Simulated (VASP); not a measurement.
# Sb2As2C (I4/mmm) in VASP: single point with PBE

Aim: the single point of Sb2As2C with PBE.

All numbers are computed with VASP 6.6.1; they aren't measurements. Logs are shortened: lines on timing, memory, paths and dates and some standing lists are left out, and cuts for length are marked.

## Step 1: The cell of the first run

Symmetry: I4/mmm, No. 139, tetragonal system. Conventional cell: a = 3.718 Å, b = 3.718 Å, c = 15.759 Å, α = 90.00°, β = 90.00°, γ = 90.00°. Around Sb (site symmetry -4m2) lie 4 As at 2.43 Å and 4 Sb at 2.63 Å. As (site symmetry 4mm) has 4 Sb at 2.43 Å as nearest neighbours. C (site symmetry 4/mmm) has 8 As at 3.54 Å and 4 C at 3.72 Å as nearest neighbours.

The cell was built by a generator and needn't be a form met in nature.

## Step 2: Single point, PBE (species swapped into the RbFe2As2 type (I4/mmm, No. 139))

Contents of INCAR:

```
SYSTEM = Sb2As2C
ALGO = Normal
EDIFF = 1E-7
ENCUT = 520
GGA = PE
ISIF = 2
ISMEAR = 0
LASPH = .True.
LCHARG = .False.
LREAL = .False.
LWAVE = .False.
NBANDS = 20
NELM = 100
PREC = Accurate
SIGMA = 0.1
```

Contents of KPOINTS:

```
k-points
0
Gamma
  6 6 6
  0 0 0
```

Contents of POSCAR:

```
Sb2As2C
1.0
   -1.8587781500      1.8587781500      7.8797082600
    1.8587781500     -1.8587781500      7.8797082600
    1.8587781500      1.8587781500     -7.8797082600
Sb As C
2 2 1
Direct
    0.7500000000      0.2500000000      0.5000000000
    0.2500000000      0.7500000000      0.5000000000
    0.3495252100      0.3495252100      0.0000000000
    0.6504747900      0.6504747900      0.0000000000
    0.0000000000      0.0000000000      0.0000000000
```

Potentials or basis: VASP PAW PBE potentials, release 64 (Sb, As, C).

On the command line:

```bash
$ cat potpaw_PBE.64/Sb/POTCAR potpaw_PBE.64/As/POTCAR potpaw_PBE.64/C/POTCAR > POTCAR
$ mpirun -np 1 vasp_std > vasp.out
```

OUTCAR:

```text
SYSTEM = Sb2As2C
   EDIFF = 1E-7
   ENCUT = 520
   GGA = PE
   ISIF = 2
   ISMEAR = 0
   LASPH = .True.
   LREAL = .False.
   NELM = 100
   PREC = Accurate

 ion  position               nearest neighbor table
   1  0.750  0.250  0.500-   3 2.43   4 2.43   3 2.43   4 2.43   2 2.63   2 2.63   2 2.63   2 2.63

   2  0.250  0.750  0.500-   3 2.43   4 2.43   3 2.43   4 2.43   1 2.63   1 2.63   1 2.63   1 2.63

   3  0.350  0.350  0.000-   2 2.43   1 2.43   1 2.43   2 2.43
   4  0.650  0.650  0.000-   2 2.43   1 2.43   1 2.43   2 2.43
   5  0.000  0.000  0.000-

  LATTYP: Found a body centered tetragonal cell.
 ALAT       =     3.7175563000
 C/A-ratio  =     4.2391870488

  Lattice vectors:

 A1 = (  -1.8587781500,   1.8587781500,   7.8797082600)
 A2 = (   1.8587781500,  -1.8587781500,   7.8797082600)
 A3 = (   1.8587781500,   1.8587781500,  -7.8797082600)

Analysis of symmetry for initial positions (statically):
=====================================================================
 Subroutine PRICEL returns:
 Original cell was already a primitive cell.

 Routine SETGRP: Setting up the symmetry group for a
 body centered tetragonal supercell.

 Subroutine GETGRP returns: Found 16 space group operations
 (whereof 16 operations were pure point group operations)
 out of a pool of 16 trial point group operations.

The static configuration has the point symmetry D_4h.

Analysis of symmetry for dynamics (positions and initial velocities):
=====================================================================
 Subroutine PRICEL returns:
 Original cell was already a primitive cell.

 Routine SETGRP: Setting up the symmetry group for a
 body centered tetragonal supercell.

 Subroutine GETGRP returns: Found 16 space group operations
 (whereof 16 operations were pure point group operations)
 out of a pool of 16 trial point group operations.

The dynamic configuration has the point symmetry D_4h.

 Subroutine INISYM returns: Found 16 space group operations
 (whereof 16 operations are pure point group operations),
 and found     1 'primitive' translations

----------------------------------------------------------------------------------------

                                     Primitive cell

  volume of cell :     108.8993

  direct lattice vectors                    reciprocal lattice vectors
    -1.858778150  1.858778150  7.879708260     0.000000000  0.268993909  0.063454126
     1.858778150 -1.858778150  7.879708260     0.268993909  0.000000000  0.063454126
     1.858778150  1.858778150 -7.879708260     0.268993909  0.268993909  0.000000000

  length of vectors
     8.306618728  8.306618728  8.306618728     0.276376824  0.276376824  0.380414834

  position of ions in fractional coordinates (direct lattice)
     0.750000000  0.250000000  0.500000000
     0.250000000  0.750000000  0.500000000
     0.349525210  0.349525210  0.000000000
     0.650474790  0.650474790  0.000000000
     0.000000000  0.000000000  0.000000000

  ion indices of the primitive-cell ions
   primitive index   ion index
                 1           1
                 2           2
                 3           3
                 4           4
                 5           5

----------------------------------------------------------------------------------------

 KPOINTS: k-points

Automatic generation of k-mesh.
 Grid dimensions read from file:
 generate k-points for:    6    6    6

 Generating k-lattice:

  Cartesian coordinates                     Fractional coordinates (reciprocal lattice)
     0.000000000  0.044832318  0.010575688     0.166666667  0.000000000  0.000000000
     0.044832318  0.000000000  0.010575688     0.000000000  0.166666667  0.000000000
     0.044832318  0.044832318  0.000000000     0.000000000  0.000000000  0.166666667

  Length of vectors
     0.046062804  0.046062804  0.063402472

  Shift w.r.t. Gamma in fractional coordinates (k-lattice)
     0.000000000  0.000000000  0.000000000

 Subroutine IBZKPT returns following result:
 ===========================================

 Found     30 irreducible k-points:

 Following reciprocal coordinates:
            Coordinates               Weight
  0.000000  0.000000  0.000000      1.000000
  0.166667 -0.000000  0.000000      8.000000
  0.333333 -0.000000  0.000000      8.000000
  0.500000  0.000000  0.000000      4.000000
  0.166667  0.166667  0.000000      8.000000
  0.333333  0.166667  0.000000     16.000000
[... 16 lines left out ...]
 -0.333333 -0.333333  0.166667      8.000000
 -0.166667 -0.333333  0.166667      8.000000
 [... further k-points ...]
   k-points           NKPTS =     30   k-points in BZ     NKDIM =     30   number of bands    NBANDS=     20
   number of dos      NEDOS =    301   number of ions     NIONS =      5
   total plane-waves  NPLWV = 262144
   dimension x,y,z NGX =    64 NGY =   64 NGZ =   64
   dimension x,y,z NGXF=   128 NGYF=  128 NGZF=  128
   ions per type =               2   2   1
   NGX,Y,Z   is equivalent  to a cutoff of  12.81, 12.81, 12.81 a.u.
   NGXF,Y,Z  is equivalent  to a cutoff of  25.62, 25.62, 25.62 a.u.
 SYSTEM =  Sb2As2C
   PREC   = accura    normal or accurate (medium, high low for compatibility)
   ISTART =      0    job   : 0-new  1-cont  2-samecut
   ICHARG =      2    charge: 1-file 2-atom 10-const
   ISPIN  =      1    spin polarized calculation?
   LNONCOLLINEAR =      F non collinear calculations
   LSORBIT =      F    spin-orbit coupling
   LASPH  =      T    aspherical Exc in radial PAW
   ENCUT  =  520.0 eV  38.22 Ry    6.18 a.u.  15.44 15.44 15.44*2*pi/ulx,y,z
   NELM   =    100;   NELMIN=  2; NELMDL= -5     # of ELM steps
   EDIFF  = 0.1E-06   stopping-criterion for ELM
   LREAL  =      F    real-space projection
   EDIFFG = 0.1E-05   stopping-criterion for IOM
   NSW    =      0    number of steps for IOM
   IBRION =     -1    ionic relax: 0-MD 1-quasi-New 2-CG
   NFREE  =      0    steps in history (QN), initial steepest desc. (CG)
   ISIF   =      2    stress and relaxation
   ISYM   =      2    0-nonsym 1-usesym 2-fastsym
   POTIM  = 0.5000    time-step for ionic-motion
   TEBEG  =    0.0;   TEEND  =   0.0 temperature during run
   PSTRESS=    0.0 pullay stress
   NELECT =      24.0000    total number of electrons
   NUPDOWN=      -1.0000    fix difference up-down
   EMIN   =  10.00;   EMAX   =-10.00  energy-range for DOS
   EFERMI =   0.00;   METHOD = LEGACY
   ISMEAR =     0;   SIGMA  =   0.10  broadening in eV -4-tet -1-fermi 0-gaus
   EFERMI_NEDOS =   21; number of points for ismear=-14 and -15
   IALGO  =     38    algorithm
   IMIX   =      4    mixing-type and parameters
     AMIX     =   0.40;   BMIX     =  1.00
     AMIX_MAG =   1.60;   BMIX_MAG =  1.00
  volume/ion in A,a.u.               =      21.78       146.98
  Fermi-wavevector in a.u.,A,eV,Ry     =   0.988865  1.868683 13.304500  0.977853
  Thomas-Fermi vector in A             =   2.120422
   LORBIT       =      0    0 simple, 1 ext, 2 COOP (PROOUT), +10 PAW based schemes
   GGA     = PE    functional components
   LHFCALC =     F    Hartree Fock is set to
   AEXX    =    0.0000 exact exchange contribution
   IVDW    =     0    specifies the selected vdW correction
   LEPSILON=     F    determine dielectric tensor
   LRPA    =     F    only Hartree local field effects (RPA)
 non-spin polarized calculation
 Gauss-broadening in eV      SIGMA  =   0.10
  energy-cutoff  :      520.00
  volume of cell :      108.90
 maximum number of plane-waves:      2956
 NGX is ok and might be reduce to    64
   NGX = 31   NGY = 31   NGZ = 31

 number of electron      24.0000001 magnetization

 Free energy of the ion-electron system (eV)
  ---------------------------------------------------
  ext. energy  EPLUGINS =         0.00000000
  ---------------------------------------------------
  free energy    TOTEN  =        -7.95944892 eV

  energy without entropy =       -7.94512097  energy(sigma->0) =       -7.95228494

 E-fermi :   6.6520     XC(G=0):  -9.6155

 val. band max:        6.6373491580   @ k =   0.5000   0.0000   0.0000
 cond. band min:       6.6554791200   @ k =  -0.1667   0.1667   0.1667
 fundamental gap:      0.0181299621
 Fermi energy:         6.6520283364

 k-point     1 :       0.0000    0.0000    0.0000
  band No.  band energies     occupation
      1     -12.3079      2.00000
      2      -7.5683      2.00000
      3      -2.5221      2.00000
      4      -1.1195      2.00000
      5      -1.1195      2.00000
      6      -0.8078      2.00000
[... 12 lines left out ...]
     19      11.1290      0.00000
     20      11.6363      0.00000

 k-point     2 :       0.1667   -0.0000    0.0000
  band No.  band energies     occupation
      1     -11.9999      2.00000
      2      -7.5111      2.00000
      3      -3.1861      2.00000
      4      -2.3728      2.00000
      5      -1.0742      2.00000
      6      -0.7471      2.00000
[... 12 lines left out ...]
     19       9.8209      0.00000
     20      10.7127      0.00000

 k-point     3 :       0.3333   -0.0000    0.0000
  band No.  band energies     occupation
      1     -11.0870      2.00000
      2      -8.0473      2.00000
      3      -4.5353      2.00000
      4      -2.4351      2.00000
      5      -1.7407      2.00000
      6       0.3134      2.00000
[... 12 lines left out ...]
     19       9.8395      0.00000
     20      10.5581      0.00000

 k-point     4 :       0.5000    0.0000    0.0000
  band No.  band energies     occupation
      1      -9.6387      2.00000
      2      -9.6372      2.00000
      3      -3.7983      2.00000
      4      -3.7960      2.00000
      5      -1.6268      2.00000
      6       1.8050      2.00000
[... 429 lines left out ...]
 k-point    23 :      -0.3333   -0.3333    0.1667
  band No.  band energies     occupation
      1     -11.6902      2.00000
      2      -7.4210      2.00000
      3      -3.4845      2.00000
      4      -2.2915      2.00000
      5      -1.8341      2.00000
      6      -1.3858      2.00000
[... 12 lines left out ...]
     19       8.8639      0.00000
     20      12.3761      0.00000

 k-point    24 :      -0.1667   -0.3333    0.1667
  band No.  band energies     occupation
      1     -11.9993      2.00000
      2      -7.5188      2.00000
      3      -3.2036      2.00000
      4      -2.2017      2.00000
      5      -1.2432      2.00000
      6      -0.7478      2.00000
[... 12 lines left out ...]
     19       9.7882      0.00000
     20      10.7825      0.00000

 [... further k-points ...]

------------------------ aborting loop because EDIFF is reached ----------------------------------------

  FORCE on cell =-STRESS in cart. coord.  units (eV):
  Direction    XX          YY          ZZ          XY          YZ          ZX
  --------------------------------------------------------------------------------------
  -------------------------------------------------------------------------------------
  Total       43.9839396     43.9839396     22.5579165      0.0000000      0.0000000      0.0000000
  in kB      647.1120118    647.1120118    331.8824747      0.0000000      0.0000000      0.0000000
  external PRESSURE =     542.0354995 kB  Pullay stress =       0.0000000 kB

 VOLUME and BASIS-vectors are now :
 -----------------------------------------------------------------------------
  energy-cutoff  :      520.00
  volume of cell :      108.90
      direct lattice vectors                 reciprocal lattice vectors
    -1.858778150  1.858778150  7.879708260     0.000000000  0.268993909  0.063454126
     1.858778150 -1.858778150  7.879708260     0.268993909  0.000000000  0.063454126
     1.858778150  1.858778150 -7.879708260     0.268993909  0.268993909  0.000000000

 POSITION                                       TOTAL-FORCE (eV/Angst)
 -----------------------------------------------------------------------------------
      0.00000      1.85878      3.93985         0.000000      0.000000      0.000000
      1.85878      0.00000      3.93985         0.000000      0.000000      0.000000
      0.00000      0.00000      5.50831        -0.000000     -0.000000      9.525461
      0.00000      0.00000     10.25110         0.000000      0.000000     -9.525461
      0.00000      0.00000      0.00000         0.000000      0.000000      0.000000
 -----------------------------------------------------------------------------------
    total drift:                               -0.000000     -0.000000     -0.000000

  FREE ENERGIE OF THE ION-ELECTRON SYSTEM (eV)
  ---------------------------------------------------
  free  energy   TOTEN  =        -7.9594489155 eV

  energy  without entropy=       -7.9451209672  energy(sigma->0) =       -7.95228494
```

Run time: 7.4 min. Hardware: 1 thread of AMD EPYC 7R13 (Zen 3), shared host; peak memory 0.54 GiB.

What came out:

| Quantity | Value |
| --- | --- |
| Free energy | -7.9594 eV |
| Pressure | 54.2 GPa |
| Largest force | 9.525 eV/Å |
| Band gap on the k mesh | none (metal or under the smearing width) |

Forces in eV/Å, atoms in the order of the input:
```
Sb   0.000  0.000  0.000
Sb   0.000  0.000  0.000
As   0.000  0.000  9.525
As   0.000  0.000 -9.525
C    0.000  0.000  0.000
```

Levels at points of the mesh, in eV from the Fermi level:
```tsv
k point	band 10	band 11	band 12	band 13	band 14	band 15
(0.00, 0.00, 0.00)	-2.50	-2.20	-0.14	0.27	0.54	0.79
(0.50, 0.00, 0.00)	-2.13	-1.95	-0.69	-0.01	0.87	1.54
(0.50, 0.50, 0.00)	-1.17	-0.59	-0.51	-0.27	0.28	0.74
(0.50, 0.50, 0.50)	-2.46	-2.24	-1.00	-0.13	0.55	0.55
```

Caveat: the k mesh is coarse (spacing up to 0.40 Å⁻¹), so the values aren't converged; the pressure on the cell as given is tens of GPa; forces of over 1 eV/Å show positions far from the minimum, so gaps and moduli don't describe the material at rest.
